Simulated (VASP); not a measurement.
The input files of a VASP run:

KPOINTS:
```
Automatic mesh
0
Gamma
7 7 7
0 0 0
```

INCAR:
```
SYSTEM = SnO
PREC = Accurate
ENCUT = 520
EDIFF = 1E-6
NELM = 100
ALGO = Normal
LREAL = .FALSE.
LASPH = .TRUE.
ISMEAR = 0
SIGMA = 0.05
LMAXMIX = 4
LWAVE = .FALSE.
LCHARG = .FALSE.
ISIF = 2
METAGGA = R2SCAN
LEPSILON = .TRUE.
```

POSCAR:
```
SnO
1
    2.8233190000     0.0000000000     0.0000000000
    0.0000000000     2.8233190000     0.0000000000
    0.0000000000     0.0000000000     2.8233190000
Sn O
1 1
Direct
  0.0000000000   0.0000000000   0.0000000000
  0.5000000000   0.5000000000   0.5000000000
```

POTCAR, in this order: Sn_d O (PBE.64 set). Program: vasp_std.

Output

### standard output
```
 POSCAR found type information on POSCAR SnO
 POSCAR found :  2 types and       2 ions
 Reading from existing POTCAR
 Reading from existing POTCAR

 -----------------------------------------------------------------------------
|                                                                             |
|               ----> ADVICE to this user running VASP <----                  |
|                                                                             |
|     You enforced a specific xc type in the INCAR file but a different       |
|     type was found in the POTCAR file.                                      |
|     I HOPE YOU KNOW WHAT YOU ARE DOING!                                     |
|                                                                             |
 -----------------------------------------------------------------------------

 LDA part: xc-table for (None), standard interpolation
 POSCAR, INCAR and KPOINTS ok, starting setup
 WAVECAR not read
 entering main loop
       N       E                     dE             d eps       ncg     rms          rms(c)
DAV:   1     0.121243931904E+03    0.12124E+03   -0.11099E+04   580   0.247E+03
DAV:   2    -0.257677540918E+02   -0.14701E+03   -0.14221E+03   638   0.455E+02
DAV:   3    -0.362773888606E+02   -0.10510E+02   -0.10469E+02   638   0.112E+02
DAV:   4    -0.364762358799E+02   -0.19885E+00   -0.19882E+00   614   0.158E+01
DAV:   5    -0.364819672695E+02   -0.57314E-02   -0.57314E-02   742   0.260E+00    0.765E+00
DAV:   6    -0.304418509101E+02    0.60401E+01   -0.56085E+00   786   0.482E+01    0.302E+00
DAV:   7    -0.305109426427E+02   -0.69092E-01   -0.42689E-01   572   0.663E+00    0.141E+00
DAV:   8    -0.305071586473E+02    0.37840E-02   -0.34232E-02   650   0.279E+00    0.276E-01
DAV:   9    -0.305085366566E+02   -0.13780E-02   -0.30366E-03   650   0.597E-01    0.892E-02
DAV:  10    -0.305087600581E+02   -0.22340E-03   -0.53846E-04   740   0.442E-01    0.451E-02
DAV:  11    -0.305088281913E+02   -0.68133E-04   -0.23535E-04   776   0.226E-01    0.414E-02
DAV:  12    -0.305088044039E+02    0.23787E-04   -0.10944E-04   684   0.117E-01    0.725E-03
DAV:  13    -0.305088047902E+02   -0.38623E-06   -0.10502E-05   680   0.343E-02    0.595E-03
DAV:  14    -0.305088044868E+02    0.30333E-06   -0.67344E-07   298   0.104E-02
   1 F= -.30508804E+02 E0= -.30507515E+02  d E =-.257937E-02

 -----------------------------------------------------------------------------
|                                                                             |
|     EEEEEEE  RRRRRR   RRRRRR   OOOOOOO  RRRRRR      ###     ###     ###     |
|     E        R     R  R     R  O     O  R     R     ###     ###     ###     |
|     E        R     R  R     R  O     O  R     R     ###     ###     ###     |
|     EEEEE    RRRRRR   RRRRRR   O     O  RRRRRR       #       #       #      |
|     E        R   R    R   R    O     O  R   R                               |
|     E        R    R   R    R   O     O  R    R      ###     ###     ###     |
|     EEEEEEE  R     R  R     R  OOOOOOO  R     R     ###     ###     ###     |
|                                                                             |
|     You have switched on METAGGA and linear-response routines. This         |
|     combination is currently not supported. If you have selected            |
|     LEPSILON=.TRUE., you can try using LCALCEPS=.TRUE. instead. In all      |
|     other cases, VASP will stop. SOOO sorry...                              |
|                                                                             |
|       ---->  I REFUSE TO CONTINUE WITH THIS SICK JOB ... BYE!!! <----       |
|                                                                             |
 -----------------------------------------------------------------------------
```

Task: From input and log, find the fault in this run and mend it.

Result: The cause: LEPSILON was set with a meta-GGA. VASP stops with an error: You have switched on METAGGA and linear-response routines. This combination is currently not supported. If you have selected LEPSILON=.TRUE., you can try using LCALCEPS=.TRUE. instead. In all other cases, VASP will stop. SOOO sorry... ----> I REFUSE TO CONTINUE WITH THIS SICK JOB ... BYE!!! <---- For a crystal with a gap, use a GGA with LEPSILON, or finite fields (LCALCEPS) with the meta-GGA. This cell is metallic in PBE, so neither would give it a meaningful static dielectric constant: here, leave LEPSILON out. The plain static run on this cell (PBE GGA, plane waves, VASP's PBE PAW potentials (set 64)) converges, and its OSZICAR ends with
```
   1 F= -.86129399E+01 E0= -.86114671E+01  d E =-.294566E-02
```

The structure was generated: SnO was put into the CsCl type (Pm-3m), which need not be its known phase. The cell was not relaxed at this level.
